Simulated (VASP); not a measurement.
Data:

```
CELL_PARAMETERS angstrom
     -1.84350     1.84350     4.33400
      1.84350    -1.84350     4.33400
      1.84350     1.84350    -4.33400
ATOMIC_POSITIONS crystal
  N  0.14190 0.14190 0.00000
  N  0.85810 0.85810 0.00000
  C  0.00000 0.00000 0.00000
  Li 0.75000 0.25000 0.50000
  Li 0.25000 0.75000 0.50000
```

These are LDA (Ceperley-Alder, Perdew-Zunger), VASP's LDA PAW potentials (set 64) (plane waves; VASP) values and carry that method's errors. Numerical set-up: 400 eV cut-off, 9×9×9 Γ-centred mesh, Fermi-Dirac smearing of 0.10 eV, potentials N C Li_sv.

At this cut-off the stress carries a Pulay error, which pulls relaxed volumes low.

Q: Estimate the energy per atom (σ→0), pressure, largest force.

A: 
```json
{
 "energy per atom (σ→0)": "-7.200 eV/atom",
 "pressure": "-7.08 GPa",
 "largest_force": "0.164 eV/Å"
}
```

The absolute energy has meaning only against runs of the same code, potentials and settings.

The structure comes from a measured Li2CN2 entry of the Crystallography Open Database, whose conditions weren't checked. The cell was not relaxed at this level.
